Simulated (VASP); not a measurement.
OSZICAR of a VASP run on Ge₄₃H₁₆Sb:

**OSZICAR**
```
       N       E                     dE             d eps       ncg     rms          rms(c)
DAV:   1    -0.245224276178E+03   -0.24522E+03   -0.80210E-04  3440   0.157E-01    0.294E-02
DAV:   2    -0.245224408495E+03   -0.13232E-03   -0.33605E-03  3976   0.324E-01    0.424E-02
DAV:   3    -0.245223905078E+03    0.50342E-03   -0.93197E-04  3600   0.173E-01    0.351E-03
DAV:   4    -0.245223906623E+03   -0.15454E-05   -0.22383E-05  3032   0.845E-03    0.210E-03
DAV:   5    -0.245223906667E+03   -0.44221E-07   -0.18719E-06  2280   0.289E-03
   1 F= -.24522391E+03 E0= -.24522202E+03  d E =-.376442E-02  mag=     1.0000
```

Which electronic solver shows in the log?

It is blocked Davidson (ALGO = Normal, or the opening steps of other solvers). The INCAR had ALGO = Normal.

How was spin treated?

Collinear spin (ISPIN = 2): the summary line carries one mag value, 1.00 μB in the cell.

Can the final energy be trusted as converged?

The run converged. It stopped with EDIFF = 1E-6, NELM = 100 (PBE GGA, plane waves, VASP's PBE PAW potentials (set 64)). That holds for the electrons only: this is a static run at fixed atoms, and forces of up to 0.06 eV/Å remain, so the geometry is not fully relaxed.

The cell is a thin slab with vacuum, built from Ge (diamond), with hydrogen on its faces and one Sb atom in place of Ge. The total moment is imposed (NUPDOWN), so this need not be the lowest spin state.
